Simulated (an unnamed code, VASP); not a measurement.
# HfO2 in two plane-wave programs

Aim: how closely do two programs agree when they are given the same cell, functional and k mesh? Of the first pair: The structure shown is the start of the unnamed-code relaxation below; VASP solves that cell, so the two are compared at the walk's first step.

Method: plane waves, with VASP 6.6.1 beside it; PBEsol, in the unnamed code.

## Step 1: The structure

The cell holds 3 atoms: 1 Hf and 2 O. Its edges and angles: a = 3.084 Å, b = 3.084 Å, c = 28.700 Å, α = 90.0°, β = 90.0°, γ = 120.0°. It derives from HfO2. Vacuum lies along c.

## Step 2: unnamed code: relaxation, PBEsol

The unnamed code runs on its default PAW (the set named soft_2) files.

The two programs are compared at the cell with which this relaxation starts, whose forces are those of its first step.

Contents of input.yaml:

```yaml
crystal:
  lattice:
    - [3.0837656031, 0.0, 0.0]
    - [-1.5418828015, 2.6706193516, 0.0]
    - [0.0, 0.0, 28.7]
  atoms:
    - { symbol: Hf, position: [0.3333333333, 0.6666666667, 0.3484320557] }
    - { symbol: O, position: [0.6264183526, 0.3422974524, 0.3887651227] }
    - { symbol: O, position: [0.7069149807, 0.3243692143, 0.3080989888] }
  periodic: [true, true, false]
kpoints:
  mp_grid: { grid: [12, 12, 1] }
hamiltonian:
  xc: pbesol
scf:
  occupations: { method: fixed }
output:
  forces: true
  stress: true
  eigenvalues: true
relax:
  adjacent_minimum: "off"
  f_tol: 0.002
  max_steps: 120
  cell: { stress_2d_tol: 0.005 }
```

Started as:

```
$ dft run input.yaml --threads 8 --pin off --max-ram 14336MiB --backend cpu --events-out ev --progress --plain --runs-dir out
```

Numbers of over 12 decimals in the logs are rounded to 6 here.

Output:

```text
Engine: dft, aarch64-unknown-linux-gnu
Pseudopotentials: kind: paw
Pseudopotential: Hf, paw, valence charge 26, recommended cutoff 420 eV (normal), Hf.paw
Pseudopotential: O, paw, valence charge 6, recommended cutoff 420 eV (normal), O.paw
Functional definition: PBEsol
  exchange = pbesol_x
  correlation = pbesol_c
Crystal: 3 atoms, lattice volume = 236.361 Å³
Basis set: ecut = 420 eV, 4607 PW (Γ), exchange–correlation on 48×48×384 points (8 copies of the dense FFT grid, shifted against one another)
Bands: 23, of which v1, the nominal top of the filled ones, is band 19 counted from 1 (18 counted from 0)
Symmetry: 1 space group operations
Space group: P1 (ITA 1), of the structure as read, at distance tolerance 6.2e-5 Å
k-points: 74 of 144 (time reversal used)
Non-local potential: Hf, projectors of the file, l = 0: 3, l = 1: 2, l = 2: 2, l = 3: 3
Non-local potential: O, projectors of the file, l = 0: 2, l = 1: 2, l = 2: 1
PAW form: soft (Blöchl's): semilocal exchange-correlation on the pseudo side does not see the compensation charge
PAW frozen core: Hf, regenerated for the run's functional, and the local potential with it (the file was generated under x = pbe(κ = 0.804, μ = 0.219515), c = pbe(β = 0.066725))
PAW frozen core: O, regenerated for the run's functional, and the local potential with it (the file was generated under x = pbe(κ = 0.804, μ = 0.219515), c = pbe(β = 0.066725))
PAW one-centre angular grid: Hf, 590 points (default); XC on 64 Gauss nodes
PAW one-centre angular grid: O, 110 points (default); XC on 64 Gauss nodes
Initial density: superposition of atomic densities (neutral atoms: chi_scale 0, normalization atom), corrected by the library's trained network
Initial wavefunctions: pseudopotential atomic-orbital guess
Functional: x = pbesol(κ = 0.804, μ = 0.123457), c = pbesol(β = 0.046)
SCF iter   1: F=—  HF=-16722.878009 eV  |F-HF|=—  |Δ(HF+E_count)|=         —  Δρ=7.62e-3  dr2=1.16e-1  ethr=1.77e-3  ⟨swp⟩=7.1  Hψ=10198  notcnv=0  defer=146
preconditioner: auto → Resta (q_TF=auto, 2.012 Å⁻¹)  ε∞=1.7  [insulator: Δε(μ)=2.149 eV  Ē_g=17.480 eV  n_scr=18 (ndim 8)  ℏωp=14.5 eV  f_vac=0.824  ε∞_Penn≈1.7  vacuum switching on, ρ_ref=2.2e-2 e/Å³]
SCF iter   2: F=—  HF=-16722.866688 eV  |F-HF|=—  |Δ(HF+E_count)|=   1.13e-2  Δρ=4.73e-3  dr2=5.14e-2  ethr=3.06e-4  ⟨swp⟩=3.4  Hψ=4279  notcnv=0  defer=147
SCF iter   3: F=—  HF=-16722.855667 eV  |F-HF|=—  |Δ(HF+E_count)|=   1.10e-2  Δρ=1.39e-3  dr2=1.84e-3  ethr=1.35e-4  ⟨swp⟩=3.1  Hψ=3373  notcnv=0  defer=148
SCF iter   4: F=—  HF=-16722.855944 eV  |F-HF|=—  |Δ(HF+E_count)|=   2.76e-4  Δρ=3.26e-4  dr2=2.26e-4  ethr=4.83e-6  ⟨swp⟩=4.1  Hψ=4911  notcnv=0  defer=148
SCF iter   5: F=—  HF=-16722.855953 eV  |F-HF|=—  |Δ(HF+E_count)|=   9.53e-6  Δρ=2.03e-4  dr2=1.54e-4  ethr=5.96e-7  ⟨swp⟩=3.2  Hψ=4135  notcnv=0  defer=148
SCF iter   6: F=—  HF=-16722.855938 eV  |F-HF|=—  |Δ(HF+E_count)|=   1.55e-5  Δρ=8.06e-5  dr2=7.41e-6  ethr=4.06e-7  ⟨swp⟩=2.7  Hψ=2413  notcnv=0  defer=148
SCF iter   7: F=—  HF=-16722.856048 eV  |F-HF|=—  |Δ(HF+E_count)|=   1.10e-4  Δρ=2.42e-5  dr2=7.75e-7  ethr=1.95e-8  ⟨swp⟩=3.4  Hψ=3843  notcnv=0  defer=144
iter 8 did not close the SCF: its close was put off until two iterations running show no level that it waits for move by more than its bar (scf_convergence_deferred on its scf_iter line)
SCF iter   8: F=-16722.856048 eV  HF=-16722.856048 eV  |F-HF|=3.21e-8  |Δ(HF+E_count)|=   6.45e-7  Δρ=5.65e-6  dr2=4.11e-8  ethr=2.63e-10  ⟨swp⟩=14.7  Hψ=14767  notcnv=0
iter 9 did not close the SCF: its close was put off until two iterations running show no level that it waits for move by more than its bar (scf_convergence_deferred on its scf_iter line)
SCF iter   9: F=-16722.856048 eV  HF=-16722.856048 eV  |F-HF|=3.15e-9  |Δ(HF+E_count)|=   3.34e-8  Δρ=2.03e-6  dr2=5.67e-9  ethr=1.08e-10  ⟨swp⟩=4.1  Hψ=8055  notcnv=0
SCF iter  10: F=-16722.856048 eV  HF=-16722.856048 eV  |F-HF|=2.66e-10  |Δ(HF+E_count)|=   5.70e-9  Δρ=2.52e-7  dr2=1.17e-10  ethr=1.49e-11  ⟨swp⟩=4.0  Hψ=7620  notcnv=0
SCF 1 converged in 10 iterations: F = -16722.856048 eV  dr2 = 1.17e-10
  greatest PAW one-centre occupation: 0.999 electrons in one spin orbital (limit 2), on the Hf atom at site 0 (counted from 0), in its partial waves of l = 3
relax step   1: F+E_penalty+E_count = -16722.85604843 eV  Δ(F+E_penalty+E_count) = +0.000e0 eV  max|allowed force component| = 3.514e-1 eV/Å  Δτ_max = 0.0000 Å  P = +1.235 N/m  Ω = 236.361 Å³  fix = [c, alpha, beta]  reactions: c +0.000 N/m; alpha +0.000, beta +0.000 N/m/rad  (10 SCF iters, dr2 threshold 1.00e-7 eV, accepted)
[...]
relax step  15: F+E_penalty+E_count = -16724.45752532 eV  Δ(F+E_penalty+E_count) = +1.510e-4 eV  max|allowed force component| = 7.625e-3 eV/Å  Δτ_max = 0.0033 Å  P = +0.054 N/m  Ω = 257.388 Å³  energy of the carried Pulay correction = -8.069e-4 eV  fix = [c, alpha, beta]  reactions: c -0.000 N/m; alpha +0.000, beta +0.000 N/m/rad  (5 SCF iters, dr2 threshold 3.00e-7 eV, accepted)
[...]
relax step  16: F+E_penalty+E_count = -16724.45744629 eV  Δ(F+E_penalty+E_count) = +7.903e-5 eV  max|allowed force component| = 1.979e-3 eV/Å  Δτ_max = 0.0002 Å  P = -0.004 N/m  Ω = 257.504 Å³  energy of the carried Pulay correction = -8.934e-4 eV  fix = [c, alpha, beta]  reactions: c -0.000 N/m; alpha -0.000, beta -0.000 N/m/rad  (5 SCF iters, dr2 threshold 4.85e-9 eV, accepted)
[...]
relax step  17: F+E_penalty+E_count = -16724.45848259 eV  Δ(F+E_penalty+E_count) = -1.036e-3 eV  max|allowed force component| = 1.842e-3 eV/Å  Δτ_max = 0.0000 Å  P = +0.004 N/m  Ω = 257.504 Å³  fix = [c, alpha, beta]  reactions: c +0.000 N/m; alpha +0.000, beta +0.000 N/m/rad  stress off target by 3.95e-3 N/m on what of the cell is left free  SCF on the basis re-selected at this cell (its energy is not comparable with the rows above)  (9 SCF iters)
basis re-selected at this cell: Δ(F+E_penalty+E_count) = -1.036e-3 eV, ΔP = +0.008 N/m vs the last step (what re-selecting the basis moved, of the pressure what is left beyond the Pulay correction that the steps carried, after the strain that the cell walked since its last selection, with what the two solves' SCF thresholds leave and, on support functions, any second-order correction that the steps lacked; it is no m [...]
SCF converged after 9 iterations
Free energy (F): -16724.458483 eV
Harris-Foulkes:  -16724.458483 eV  (|F-HF|=3.64e-11)
Internal energy: -16724.458483 eV  (E = F + TS)
E sigma→0 (E₀):  -16724.458483 eV
Fermi energy:    -7.916645 eV
--- Per-component energies (eV) ---
  E_band       = -816.353621
  E_kinetic    = 770.564249
  E_local      = -98355.450188  (includes V_loc(G=0)·N_el)
  E_nonlocal   = -1140.485953
  E_hartree    = 48505.848687
  E_xc         = -442.809192
  E_vxc        = -452.119978  (∫ρ·V_xc dr)
  E_paw        = -7111.822524  (= ΣΔE_a)
  E_vpaw       = 1349.435924  (= ΣTr[D̂ρ^β])
  E_aug_tail   = 0.004922  (compensation charges beyond the density's cutoff)
  E_ewald      = 41048.369848
  E_core_change = 1.321667  (= ΣΔE_core)
  E_smearing   = -0.000000  (= −TS)
  E_closure    = 0.000000  (closes the sum)
  Σ components = -16724.458483   (vs F -16724.458483, Δ=0.00e0)
--- Forces (eV/Å), atoms counted from 1 ---
  atom   1  Hf     0.00004309     0.00004204     0.00037161
  atom   2  O      0.00000931    -0.00007904    -0.00184221
  atom   3  O     -0.00005240     0.00003700     0.00147062
  max |Σ_I F_I| component: 1.10e-8 eV/Å
--- 2D stress c σ (N/m, compression-positive) ---
        0.003835       0.000043      -0.000000
        0.000043       0.003929      -0.000000
       -0.000000      -0.000000       0.000000
  P = ½ c Tr σ = 0.0039 N/m
--- Band table (eV; the first three rows and the last of 74) ---
  k-point 0: bands = [... 15 lower, -11.2637, -8.5530, -8.1157, -8.1157, -2.7542, -2.7542, -2.3118, -0.4652]
  k-point 1: bands = [... 15 lower, -11.1776, -8.5078, -8.3645, -8.2235, -2.7635, -2.5804, -2.0941, -0.3948]
  k-point 2: bands = [... 15 lower, -10.9569, -9.1263, -8.4772, -8.1827, -2.8251, -2.1390, -1.6554, -0.2428]
  k-point 73: bands = [... 15 lower, -9.7511, -9.2884, -8.8607, -8.3299, -3.0585, -1.7831, -0.6578, 2.0827]
--- Relaxed structure (15 steps of the walk, 15 accepted, 2 SCFs on fresh bases) ---
  F+E_penalty+E_count = -16724.45848259 eV   max|allowed force component| = 1.842e-3 eV/Å   (the final SCF, on the basis selected at the relaxed cell)
  cell:  # Å, volume = 257.5038 Å³
    - [3.218740, -1.8311573349340713e-6, 0]
    - [-1.609372, 2.787507, 0]
    - [0, 0, 28.7]
  atoms:
    - { symbol: Hf, position: [0.222220, 0.777776, 0.348432] }
    - { symbol: O, position: [0.555557, 0.444447, 0.382066] }
    - { symbol: O, position: [0.888890, 0.111110, 0.314799] }
```

Elapsed: 2.1 min, on 8 threads of Arm Neoverse V1, shared host; peak memory 0.95 GiB.

In the SCF lines HF is the Harris–Foulkes energy and dr2 the Hartree energy of the density residual, in eV; the loop may stop once dr2 is under the threshold and the program's other checks hold. Hψ counts applications of the Hamiltonian.

## Step 3: VASP: single point, PBEsol, start cell, pair 1

The same cell, functional and mesh now go to VASP, with its own data sets.

Lines of VASP's logs that name or quote its potential files are left out.

Contents of INCAR:

```
SYSTEM = HfO2
PREC = Accurate
ENCUT = 520
EDIFF = 1E-06
NELM = 120
ISMEAR = 0
SIGMA = 0.01
LREAL = .FALSE.
ALGO = Normal
GGA = PS
NBANDS = 17
LASPH = .TRUE.
LORBIT = 11
LWAVE = .FALSE.
LCHARG = .FALSE.
ISIF = 2
LDIPOL = .TRUE.
IDIPOL = 3
DIPOL = 0.5 0.5 0.348
LVHAR = .TRUE.
GGA_COMPAT = .FALSE.
EFERMI = MIDGAP
NELMDL = -8
KPAR = 2
```

Contents of POSCAR:

```
HfO2
1.0
    3.0837660000      0.0000000000      0.0000000000
   -1.5418830000      2.6706190000      0.0000000000
    0.0000000000      0.0000000000     28.7000000000
Hf O
1 2
Direct
    0.3333333957      0.6666667915      0.3484320557
    0.6264183393      0.3422974224      0.3887651220
    0.7069150564      0.3243693690      0.3080989895
```

Contents of KPOINTS:

```
Automatic mesh
0
Gamma
12 12 1
0 0 0
```

The projector-augmented-wave data sets are Hf_pv and O (PBE family, release 64).

Started as:

```
$ mpirun -np 2 vasp_std
```

Output:

```text
[banner, memory and clock lines left out]
running    2 mpi-ranks, on    1 nodes
 distrk:  each k-point on    1 cores,    2 groups
 distr:  one band on    1 cores,    1 groups

 POSCAR found type information on POSCAR HfO
 POSCAR found :  2 types and       3 ions
|                                                                             |
|               ----> ADVICE to this user running VASP <----                  |
|                                                                             |
|     You enforced a specific xc type in the INCAR file but a different       |
|     [... a line on the potential file left out ...]
|     I HOPE YOU KNOW WHAT YOU ARE DOING!                                     |
|                                                                             |

 LDA part: xc-table for (Slater+PW92), standard interpolation
 POSCAR, INCAR and KPOINTS ok, starting setup
 FFT: planning ... GRIDC
 FFT: planning ... GRID_SOFT
 FFT: planning ... GRID
 WAVECAR not read
 entering main loop
       N       E                     dE             d eps       ncg     rms          rms(c)
DAV:   1     0.144715693245E+03    0.14472E+03   -0.10319E+04  3116   0.960E+02
DAV:   2    -0.150231386347E+02   -0.15974E+03   -0.15336E+03  3497   0.219E+02
DAV:   3    -0.339051898389E+02   -0.18882E+02   -0.18819E+02  3202   0.797E+01
DAV:   4    -0.342050019001E+02   -0.29981E+00   -0.29886E+00  3886   0.110E+01
DAV:   5    -0.342078188841E+02   -0.28170E-02   -0.28140E-02  3476   0.102E+00
DAV:   6    -0.342078859879E+02   -0.67104E-04   -0.67074E-04  3750   0.152E-01
DAV:   7    -0.342078884457E+02   -0.24577E-05   -0.24572E-05  3552   0.271E-02
DAV:   8    -0.342078885467E+02   -0.10103E-06   -0.10103E-06  3511   0.546E-03    0.555E+01
DAV:   9    -0.296508234450E+02    0.45571E+01   -0.23543E+01  2837   0.332E+01    0.494E+01
DAV:  10    -0.294730356503E+02    0.17779E+00   -0.31054E+00  2756   0.123E+01    0.226E+01
DAV:  11    -0.293621324048E+02    0.11090E+00   -0.70045E-01  3455   0.566E+00    0.252E+00
DAV:  12    -0.293485064503E+02    0.13626E-01   -0.74092E-02  3086   0.188E+00    0.191E+00
DAV:  13    -0.293479075791E+02    0.59887E-03   -0.43538E-03  3768   0.494E-01    0.349E-01
DAV:  14    -0.293479304519E+02   -0.22873E-04   -0.35519E-04  3253   0.146E-01    0.583E-02
[...]
DAV:  20    -0.293484655917E+02   -0.53564E-04   -0.18029E-06  3131   0.632E-03    0.337E-03
DAV:  21    -0.293484943365E+02   -0.28745E-04   -0.49746E-07  3064   0.274E-03    0.114E-03
DAV:  22    -0.293485339304E+02   -0.39594E-04   -0.23087E-06  2755   0.464E-03    0.742E-04
DAV:  23    -0.293485403456E+02   -0.64153E-05   -0.14802E-07  2892   0.136E-03    0.798E-04
DAV:  24    -0.293485465081E+02   -0.61625E-05   -0.17362E-07  2903   0.135E-03    0.359E-04
DAV:  25    -0.293485485824E+02   -0.20743E-05   -0.39934E-08  2599   0.671E-04    0.201E-04
DAV:  26    -0.293485500800E+02   -0.14975E-05   -0.22986E-08  2737   0.465E-04    0.189E-04
DAV:  27    -0.293485504699E+02   -0.38996E-06   -0.32280E-09  2330   0.223E-04
   1 F= -.29348550E+02 E0= -.29348550E+02  d E =0.000000E+00
```

OUTCAR, selected parts (step 3):

```text
ion  position               nearest neighbor table
   1  0.333  0.667  0.348-   2 2.02   3 2.04   3 2.11   2 2.15   2 2.22   3 2.24
   2  0.626  0.342  0.389-   1 2.02   1 2.15   1 2.22
   3  0.707  0.324  0.308-   1 2.04   1 2.11   1 2.24

  LATTYP: Found a hexagonal cell.
 ALAT       =     3.0837660000
 C/A-ratio  =     9.3068021374

 Subroutine GETGRP returns: Found  1 space group operations
 (whereof  1 operations were pure point group operations)

The static configuration has the point symmetry C_1 .

 Found     74 irreducible k-points:

   k-points           NKPTS =     74   k-points in BZ     NKDIM =     74   number of bands    NBANDS=     17

   dimension x,y,z NGX =    24 NGY =   24 NGZ =  216
   dimension x,y,z NGXF=    48 NGYF=   48 NGZF=  432

   ENCUT  =  520.0 eV  38.22 Ry    6.18 a.u.   5.73  5.73 53.36*2*pi/ulx,y,z

   NELECT =      22.0000    total number of electrons

 k-points in reciprocal lattice and weights: Automatic mesh
   0.00000000  0.00000000  0.00000000       0.007
   0.08333333  0.00000000  0.00000000       0.014
   0.00000000  0.08333333  0.00000000       0.014
  -0.08333333  0.08333333  0.00000000       0.014
   0.16666667  0.00000000  0.00000000       0.014
   0.00000000  0.16666667  0.00000000       0.014
  -0.16666667  0.16666667  0.00000000       0.014
   0.25000000  0.00000000  0.00000000       0.014
   0.00000000  0.25000000  0.00000000       0.014
[...]
-0.41666667 -0.25000000  0.00000000       0.014
   0.33333333  0.33333333  0.00000000       0.014

 dipolmoment           0.000000      0.000000     -0.000493 electrons x Angstroem

 average (electrostatic) potential at core
       1 -47.4102       2 -80.2279       3 -80.2158

 E-fermi :  -5.5071

 k-point     1 :       0.0000    0.0000    0.0000
  band No.  band energies     occupation
    ...
      7      -9.7338      2.00000
      8      -9.7314      2.00000
      9      -8.3617      2.00000
     10      -8.3603      2.00000
     11      -6.8540      2.00000
     12      -3.0302      0.00000
     13      -1.0960      0.00000
     14      -0.6336      0.00000
     15      -0.5795      0.00000
     16       0.8597      0.00000
    ...

 k-point     2 :       0.0833    0.0000    0.0000
  band No.  band energies     occupation
    ...
      7      -9.9287      2.00000
      8      -9.6325      2.00000
      9      -8.4718      2.00000
     10      -8.4443      2.00000
     11      -6.8002      2.00000
     12      -2.8786      0.00000
     13      -1.2966      0.00000
     14      -0.6282      0.00000
     15      -0.2681      0.00000
     16       0.6234      0.00000
    ...

 k-point     3 :       0.0000    0.0833    0.0000
  band No.  band energies     occupation
    ...
      7      -9.9362      2.00000
      8      -9.6279      2.00000
      9      -8.4631      2.00000
     10      -8.4524      2.00000
     11      -6.7951      2.00000
     12      -2.8755      0.00000
     13      -1.3141      0.00000
     14      -0.7015      0.00000
     15      -0.1965      0.00000
     16       0.6430      0.00000
    ...

  Total        0.3174552      0.0993353     -0.5016319     -0.0444739      0.0167921     -0.0999072
  in kB        2.1518788      0.6733469     -3.4003254     -0.3014676      0.1138255     -0.6772234
  external PRESSURE =      -0.1916999 kB  Pullay stress =       0.0000000 kB

  energy-cutoff  :      520.00
  volume of cell :      236.36
      direct lattice vectors                 reciprocal lattice vectors
     3.083766000  0.000000000  0.000000000     0.324278820  0.187222513  0.000000000
    -1.541883000  2.670619000  0.000000000     0.000000000  0.374445026  0.000000000
     0.000000000  0.000000000 28.700000000     0.000000000  0.000000000  0.034843206

 POSITION                                       TOTAL-FORCE (eV/Angst)
 -----------------------------------------------------------------------------------
     -0.00000      1.78041     10.00000        -0.132212      0.358626     -0.030595
      1.40394      0.91415     11.15756         0.022971     -0.171875     -0.178729
      1.67982      0.86627      8.84244         0.109241     -0.186751      0.209324
 -----------------------------------------------------------------------------------
    total drift:                                0.000039      0.000017      0.000172

  FREE ENERGIE OF THE ION-ELECTRON SYSTEM (eV)
  ---------------------------------------------------
  free  energy   TOTEN  =       -29.3485504699 eV

  energy  without entropy=      -29.3485504699  energy(sigma->0) =      -29.34855047

 vacuum level on the upper side and lower side of the slab         1.657         1.668

 total charge
# of ion       s       p       d       tot
------------------------------------------
    1        0.336   6.656   1.668   8.660
    2        1.568   3.446   0.000   5.014
    3        1.568   3.446   0.000   5.013
--------------------------------------------------
tot          3.471  13.548   1.668  18.687

[... 3 further parts left out ...]
```

The run ends at a pressure of -0.02 GPa, with forces up to 0.38 eV/Å.

## Step 4: Side by side

Known differences besides the potentials themselves: fixed occupations in the unnamed code, narrow Gaussian smearing in VASP; the unnamed code cuts the interaction across the vacuum, VASP repeats the sheet with a dipole correction (LDIPOL); the data sets hold 38 valence electrons in the unnamed code (on its default PAW (the set named soft_2) files) and 22 in VASP; the cutoff is 420 eV in the unnamed code and 520 eV in VASP; the unnamed code makes its cores anew for this functional, VASP keeps those of its PBE data sets. Total energies have different zeros and are not compared.

Forces (eV/Å; atoms numbered as in POSCAR):

```
atom        unnamed x, y, z           VASP x, y, z
 Hf1  -0.130, 0.351, -0.029  -0.132, 0.359, -0.031
  O2  0.025, -0.169, -0.051  0.023, -0.172, -0.179
  O3   0.104, -0.182, 0.080   0.109, -0.187, 0.209
```

The forces differ by 61 meV/Å r.m.s., which is 33.3 % of the r.m.s. force of 0.182 eV/Å (both taken over all components). Where the cell holds vacuum, a pressure given here is an average over it and none of the material.

## Step 5: unnamed code: relaxation, PBEsol

This run makes the geometry at which the two programs are then compared.

The structure compared here is the end of the unnamed-code relaxation.

This is the run of step 2 again, met here at its other cell.

[end of part 1 of 2]

[Lines on the potential files, build, host, timing and source positions are cut from VASP's logs without a mark.]

[Logs are printed without paths, hosts, clocks, repeated set-up lines and the standing remarks that a program may print on its own settings, such as how far it seeks lower states.]

[Hosts, paths, dates, database ids (printed as entryN), source tags and the programs' standing remarks are cut or masked in the printed files.]

[VASP runs that did not converge can be left out without a line of their own.]
